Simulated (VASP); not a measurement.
The system is GaF.

```
Ga F
1.0
     0.00000    2.57696    2.57696
     2.57696    0.00000    2.57696
     2.57696    2.57696    0.00000
Ga F
1 1
Direct
  0.25000 0.25000 0.25000
  0.00000 0.00000 0.00000
```

The cell was built by a generator and needn't be a form met in nature.

* Program: VASP 6.6.1
* Task: relaxation of cell and atoms
* Functional: RPBE
* Dispersion: D4
* Potentials or basis: VASP PAW PBE potentials, release 64 (Ga_d, F)
* Cutoff: 600 eV
* k mesh: 9 × 9 × 9
* Occupations: fermi-dirac, width 0.05 eV
* Spin: no spin polarisation

At the start: pressure 13.9 GPa; volume 17.11 Å³/atom.

Task: Where does the relaxation end?

Result: Over 8 steps the energy falls by 340.8 meV/atom and the volume is 22.52 Å³/atom (+31.6 %); space group F-43m (No. 216, to 0.05 Å).

Step by step:
```tsv
step	energy change (eV)	largest force (eV/Å)	pressure (GPa)	volume (Å³)
1	0.0000	0.0000	13.89	34.23
2	-0.6286	0.0000	8.57	42.12
3	0.3758	0.0000	-11.05	72.85
4	-0.6386	0.0000	-1.26	50.45
5	-0.6497	0.0000	-1.53	49.14
6	-0.6802	0.0000	-0.63	45.54
7	-0.6766	0.0000	1.67	43.80
8	-0.6815	0.0000	-0.13	45.04
```

Final structure:
```cif
data_structure
_symmetry_space_group_name_H-M 'P 1'
_symmetry_Int_Tables_number 1
_cell_length_a 3.9937
_cell_length_b 3.9937
_cell_length_c 3.9937
_cell_angle_alpha 60.000
_cell_angle_beta 60.000
_cell_angle_gamma 60.000
_cell_volume 45.04
loop_
_atom_site_label
_atom_site_type_symbol
_atom_site_fract_x
_atom_site_fract_y
_atom_site_fract_z
_atom_site_occupancy
Ga1 Ga 0.25000 0.25000 0.25000 1
F1 F 0.00000 0.00000 0.00000 1
```

Caveat: the volume moved by over 15 % at a fixed basis, so the end points are rough; the PAW data sets were made with another functional, which shifts forces and pressure a little.

Timing: the RPBE+D4 cell relaxation behind this (2 atoms in its input) took 2.3 min of wall time on one MPI rank of AMD EPYC 7R13 (Zen 3). Command: `mpirun -np 1 vasp_std > vasp.out`. The host was shared with other jobs, which can slow a run.
